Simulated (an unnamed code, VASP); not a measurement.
# Zr2CN: VASP beside the unnamed code, part 2 of 2

Aim: how closely do two programs agree when they are given the same cell, functional and k mesh? The cell is generated by rule, not measured, and may not be a known phase. The cell is taken from a series of runs on this material, whose earlier steps may have relaxed, scaled, displaced or heated it; both programs get it as it stands.

VASP 6.6.1 and the unnamed code.

So far: The starting structure; VASP: relaxation of cell and atoms, PBEsol.

The structure was built from a prototype and need not be the compound's stable phase.

### Step 3. The unnamed code: relaxation of cell and atoms, PBEsol

Level of this step: the unnamed code beside VASP: Kohn-Sham DFT, plane waves, PBEsol (unnamed code).

The unnamed code runs on its PAW soft_1 files.

The same cell, functional, mesh and smearing now go to the unnamed code, which takes its cutoff from its data sets.

input.yaml reads:

```yaml
crystal:
  lattice:
    - [4.6140930932, 0.0, 0.0]
    - [0.0, 4.6140930932, 0.0]
    - [0.0, 0.0, 4.6071149904]
  atoms:
    - { symbol: C, position: [0.5, 0.5, 0.5] }
    - { symbol: C, position: [0.0, 0.0, 0.5] }
    - { symbol: "N", position: [0.0, 0.5, 0.0] }
    - { symbol: "N", position: [0.5, 0.0, 0.0] }
    - { symbol: Zr, position: [0.0, 0.0, 0.0] }
    - { symbol: Zr, position: [0.5, 0.5, 0.0] }
    - { symbol: Zr, position: [0.5, 0.0, 0.5] }
    - { symbol: Zr, position: [0.0, 0.5, 0.5] }
kpoints:
  mp_grid: { grid: [10, 10, 10] }
hamiltonian:
  xc: pbesol
  pseudopotentials: { kind: paw, paw: { folder: soft_1 }, xc_functional: pbe }
scf:
  occupations: { method: methfessel_paxton, width: 0.2 }
output:
  forces: true
  stress: true
  eigenvalues: true
relax:
  adjacent_minimum: "off"
  f_tol: 0.001
  max_steps: 60
  cell: { stress_tol: 0.01 }
```

On the command line:

```
> dft run input.yaml --threads 8 --pin off --max-ram 16384MiB --backend cpu --events-out ev --progress --plain --runs-dir out
```

Numbers of over 12 decimals in the logs are rounded to 6 here.

Log:

```text
Engine: dft, aarch64-unknown-linux-gnu
Pseudopotentials: kind: paw
Pseudopotential: C, paw, valence charge 4, recommended cutoff 420 eV (normal), soft_1/C.paw
Pseudopotential: N, paw, valence charge 5, recommended cutoff 420 eV (normal), soft_1/N.paw
Pseudopotential: Zr, paw, valence charge 12, recommended cutoff 420 eV (normal), soft_1/Zr.paw
Functional definition: PBEsol
  exchange = pbesol_x
  correlation = pbesol_c
Crystal: 8 atoms, lattice volume = 98.085 Å³
Basis set: ecut = 420 eV, 1935 PW (Γ), exchange–correlation on 64×64×64 points (8 copies of the dense FFT grid, shifted against one another)
Bands: 41, of which v1, the nominal top of the filled ones, is band 33 counted from 1 (32 counted from 0)
Symmetry: 32 space group operations
Space group: P4/mmm (ITA 123), of the structure as read, at distance tolerance 4.6e-5 Å
k-points: 126 of 1000
Non-local potential: C, projectors of the file, l = 0: 2, l = 1: 2, l = 2: 1
Non-local potential: N, projectors of the file, l = 0: 2, l = 1: 2, l = 2: 1
Non-local potential: Zr, projectors of the file, l = 0: 3, l = 1: 2, l = 2: 2, l = 3: 1
PAW form: soft (Blöchl's): semilocal exchange-correlation on the pseudo side does not see the compensation charge
PAW frozen core: C, regenerated for the run's functional, and the local potential with it (the file was generated under x = pbe(κ = 0.804, μ = 0.219515), c = pbe(β = 0.066725))
PAW frozen core: N, regenerated for the run's functional, and the local potential with it (the file was generated under x = pbe(κ = 0.804, μ = 0.219515), c = pbe(β = 0.066725))
PAW frozen core: Zr, regenerated for the run's functional, and the local potential with it (the file was generated under x = pbe(κ = 0.804, μ = 0.219515), c = pbe(β = 0.066725))
PAW one-centre angular grid: C, 110 points (default); XC on 64 Gauss nodes
PAW one-centre angular grid: N, 110 points (default); XC on 64 Gauss nodes
PAW one-centre angular grid: Zr, 590 points (default); XC on 64 Gauss nodes
Initial density: superposition of atomic densities (chi_scale 0.1, normalization cell, long waves kept (reshape's long-wave potential 0.01 eV rms))
Initial wavefunctions: pseudopotential atomic-orbital guess
Functional: x = pbesol(κ = 0.804, μ = 0.123457), c = pbesol(β = 0.046)
SCF iter   1: F=—  HF=-17779.888177 eV  |F-HF|=—  |Δ(HF+E_count)|=         —  Δρ=8.55e-2  dr2=1.43e1  ethr=3.10e-3  ⟨swp⟩=4.5  Hψ=19088  notcnv=0
preconditioner: auto → Kerker (q_TF=auto, 2.554 Å⁻¹)  [metal: Δε(μ)=0.013 eV  Ē_g=17.056 eV  σ=0.200 eV  W_gap=0.06  n_scr=26 (ndim 8)  ℏωp=28.6 eV  f_vac=0.000  D(μ)=2.23/eV (n_scr^D=18)]
SCF iter   2: F=—  HF=-17777.178120 eV  |F-HF|=—  |Δ(HF+E_count)|=    2.71e0  S|Δr|=    0.00e0  Δρ=3.10e-2  dr2=1.98e0  ethr=3.10e-3  ⟨swp⟩=2.8  Hψ=9061  notcnv=0  defer=254
SCF iter   3: F=—  HF=-17776.813674 eV  |F-HF|=—  |Δ(HF+E_count)|=   3.64e-1  S|Δr|=    0.00e0  Δρ=1.43e-2  dr2=2.82e-1  ethr=3.00e-3  ⟨swp⟩=2.3  Hψ=7400  notcnv=0  defer=247
SCF iter   4: F=—  HF=-17776.741530 eV  |F-HF|=—  |Δ(HF+E_count)|=   7.21e-2  S|Δr|=    0.00e0  Δρ=2.76e-3  dr2=9.83e-3  ethr=4.27e-4  ⟨swp⟩=2.4  Hψ=7083  notcnv=0  defer=234
SCF iter   5: F=—  HF=-17776.739738 eV  |F-HF|=—  |Δ(HF+E_count)|=   1.79e-3  S|Δr|=    0.00e0  Δρ=1.49e-3  dr2=2.91e-3  ethr=1.49e-5  ⟨swp⟩=2.1  Hψ=7703  notcnv=0  defer=220
SCF iter   6: F=—  HF=-17776.739190 eV  |F-HF|=—  |Δ(HF+E_count)|=   5.48e-4  S|Δr|=    0.00e0  Δρ=4.64e-4  dr2=1.26e-4  ethr=4.41e-6  ⟨swp⟩=2.0  Hψ=6876  notcnv=0  defer=220
SCF iter   7: F=—  HF=-17776.739180 eV  |F-HF|=—  |Δ(HF+E_count)|=   1.04e-5  S|Δr|=    0.00e0  Δρ=6.08e-5  dr2=5.35e-6  ethr=1.92e-7  ⟨swp⟩=2.0  Hψ=7914  notcnv=0  defer=220
SCF iter   8: F=—  HF=-17776.739104 eV  |F-HF|=—  |Δ(HF+E_count)|=   7.59e-5  S|Δr|=    0.00e0  Δρ=9.75e-6  dr2=6.03e-8  ethr=1.52e-10  ⟨swp⟩=9.7  Hψ=28020  notcnv=0
SCF iter   9: F=-17776.739104 eV  HF=-17776.739104 eV  |F-HF|=5.38e-10  |Δ(HF+E_count)|=   8.92e-9  S|Δr|=    0.00e0  Δρ=1.73e-6  dr2=2.91e-9  ethr=9.13e-11  ⟨swp⟩=1.3  Hψ=14986  notcnv=0
SCF 1 converged in 9 iterations: F = -17776.739104 eV  dr2 = 2.91e-9
  greatest PAW one-centre occupation: 0.996 electrons in one spin orbital (limit 2), on the Zr atom at site 7 (counted from 0), in its partial waves of l = 0
relax step   1: F+E_penalty+E_count = -17776.73910365 eV  Δ(F+E_penalty+E_count) = +0.000e0 eV  max|allowed force component| = 1.495e-29 eV/Å  Δτ_max = 0.0000 Å  P = -0.029 GPa  Ω = 98.085 Å³  (9 SCF iters, dr2 threshold 1.00e-7 eV, accepted)
[...]
relax step   2: F+E_penalty+E_count = -17776.73912528 eV  Δ(F+E_penalty+E_count) = -2.163e-5 eV  max|allowed force component| = 7.531e-30 eV/Å  Δτ_max = 0.0000 Å  P = +0.023 GPa  Ω = 98.065 Å³  energy of the carried Pulay correction = +2.129e-5 eV  (5 SCF iters, dr2 threshold 2.22e-9 eV, accepted)
[...]
relax step   3: F+E_penalty+E_count = -17776.73911639 eV  Δ(F+E_penalty+E_count) = +8.891e-6 eV  max|allowed force component| = 2.697e-29 eV/Å  Δτ_max = 0.0000 Å  P = +0.000 GPa  Ω = 98.074 Å³  energy of the carried Pulay correction = +1.176e-5 eV  (4 SCF iters, dr2 threshold 1.34e-9 eV, accepted)
[...]
relax step   4: F+E_penalty+E_count = -17776.73910596 eV  Δ(F+E_penalty+E_count) = +1.043e-5 eV  max|allowed force component| = 4.001e-29 eV/Å  Δτ_max = 0.0000 Å  P = -0.000 GPa  Ω = 98.074 Å³  stress off target by 4.75e-4 GPa  SCF on the basis re-selected at this cell (its energy is not comparable with the rows above)  (8 SCF iters)
basis re-selected at this cell: Δ(F+E_penalty+E_count) = +1.043e-5 eV, ΔP = -0.000 GPa vs the last step (what re-selecting the basis moved, of the pressure what is left beyond the Pulay correction that the steps carried, after the strain that the cell walked since its last selection, with what the two solves' SCF thresholds leave and, on support functions, any second-order correction that the steps lacked; it is no m [...]
SCF converged after 8 iterations
Stability not checked: this state was not tested for a lower state beside it, because cold or Methfessel-Paxton smearing, or corrected tetrahedra, fill the levels in a way that the test cannot read (fill_not_monotonic; see scf.lower_state_search)
Free energy (F): -17776.739106 eV
Harris-Foulkes:  -17776.739106 eV  (|F-HF|=7.28e-12)
Internal energy: -17776.741099 eV  (E = F + TS)
E sigma→0 (E₀):  -17776.739604 eV
Entropy (-TS):   0.001993 eV (0.249 meV/atom)
Fermi energy:    16.663842 eV
--- Per-component energies (eV) ---
  E_band       = -136.036432
  E_kinetic    = 1702.183968
  E_local      = -2276.620204  (includes V_loc(G=0)·N_el)
  E_nonlocal   = 416.576424
  E_hartree    = 731.549124
  E_xc         = -834.200664
  E_vxc        = -1006.194667  (∫ρ·V_xc dr)
  E_paw        = -12075.628670  (= ΣΔE_a)
  E_vpaw       = -435.081786  (= ΣTr[D̂ρ^β])
  E_aug_tail   = 0.001591  (compensation charges beyond the density's cutoff)
  E_ewald      = -5441.363952
  E_core_change = 0.761283  (= ΣΔE_core)
  E_smearing   = 0.001993  (= −TS)
  E_closure    = -0.000000  (closes the sum)
  Σ components = -17776.739106   (vs F -17776.739106, Δ=0.00e0)
--- Forces (eV/Å), atoms counted from 1 ---
  atom   1  C      0.00000000     0.00000000     0.00000000
  atom   2  C      0.00000000     0.00000000     0.00000000
  atom   3  N     -0.00000000     0.00000000    -0.00000000
  atom   4  N     -0.00000000     0.00000000    -0.00000000
  atom   5  Zr    -0.00000000     0.00000000    -0.00000000
  atom   6  Zr     0.00000000     0.00000000    -0.00000000
  atom   7  Zr     0.00000000     0.00000000     0.00000000
  atom   8  Zr     0.00000000    -0.00000000     0.00000000
  max |Σ_I F_I| component: 9.64e-29 eV/Å
--- Stress (GPa, compression-positive) ---
       -0.000105      -0.000000       0.000000
       -0.000000      -0.000105      -0.000000
        0.000000      -0.000000      -0.000475
  P = ⅓ Tr σ = -0.0002 GPa (-0.002 kbar)
--- Band table (eV; the first three rows and the last of 126) ---
  k-point 0: bands = [... 29 lower, 15.3284, 15.3284, 15.9000, 16.0620, 16.5738, 16.5738, 16.7395, 16.7395, ... 4 higher]
  k-point 1: bands = [... 29 lower, 15.3143, 15.5323, 15.5323, 15.6610, 16.2170, 16.2170, 16.6466, 17.2227, ... 4 higher]
  k-point 2: bands = [... 29 lower, 14.2591, 14.8004, 15.8978, 15.8978, 16.0645, 16.0645, 16.3285, 17.8983, ... 4 higher]
  k-point 125: bands = [... 29 lower, 12.3035, 12.7677, 12.7677, 19.9837, 19.9837, 20.1858, 20.1858, 20.3244, ... 4 higher]
--- Relaxed structure (3 steps of the walk, 3 accepted, 1 SCFs on fresh bases) ---
  F+E_penalty+E_count = -17776.73910596 eV   max|allowed force component| = 4.001e-29 eV/Å   (the final SCF, on the basis selected at the relaxed cell)
  cell:  # Å, volume = 98.0738 Å³
    - [4.613926, 0, 0.0]
    - [0, 4.613926, 0.0]
    - [0.0, 0.0, 4.606933]
  atoms:
    - { symbol: C, position: [0.5, 0.5, 0.500000] }
    - { symbol: C, position: [0, 0, 0.500000] }
    - { symbol: N, position: [0, 0.5, 0] }
    - { symbol: N, position: [0.5, 0, 0] }
    - { symbol: Zr, position: [0, 0, 0] }
    - { symbol: Zr, position: [0.5, 0.5, 0] }
    - { symbol: Zr, position: [0.5, 0, 0.500000] }
    - { symbol: Zr, position: [0, 0.5, 0.500000] }
```

It took 31 s on 8 threads of Arm Neoverse N1, shared host; peak memory 0.78 GiB.

Reading the cycles: dr2 is the Hartree energy of the density residual (eV), the measure of convergence; HF is the Harris–Foulkes estimate of the energy, which meets the free energy F at convergence.

### Step 4. Side by side

Known differences besides the potentials themselves: the cutoff is 420 eV in the unnamed code and 600 eV in VASP; the unnamed code makes its cores anew for this functional, VASP keeps those of its PBE data sets; the unnamed code adds a Pulay correction to the stress that steers its cell, VASP none. Total energies have different zeros and are not compared.

The two programs side by side:

```tsv
quantity	unnamed code	VASP	difference
volume (Å³)	98.07	98.15	-0.07 %
edge a after relaxation, in the typed setting (Å)	4.614	4.615	-0.02 %
edge c after relaxation, in the typed setting (Å)	4.607	4.608	-0.03 %
```

### Step 5. Outcome

```yaml
difference_in_volume_relaxation_of_cell_and_atoms_pbesol: -0.073 %
```

**Reading.** The difference in volume is -0.073 % (relaxation of cell and atoms, PBEsol), within the 1.2 % picked in this series as the mark of a large difference, as far as the stopping tolerances let one tell. 1 further pair of this series is not shown here. How closely two codes agree says nothing of how well the functional describes the real material.

[Lines on the potential files, build, host, timing and source positions are cut from VASP's logs without a mark.]

[Logs are printed without paths, hosts, clocks, repeated set-up lines and the standing remarks that a program may print on its own settings, such as how far it seeks lower states.]

[Hosts, paths, dates, database ids (printed as entryN), source tags and the programs' standing remarks are cut or masked in the printed files.]

[VASP runs that did not converge can be left out without a line of their own.]
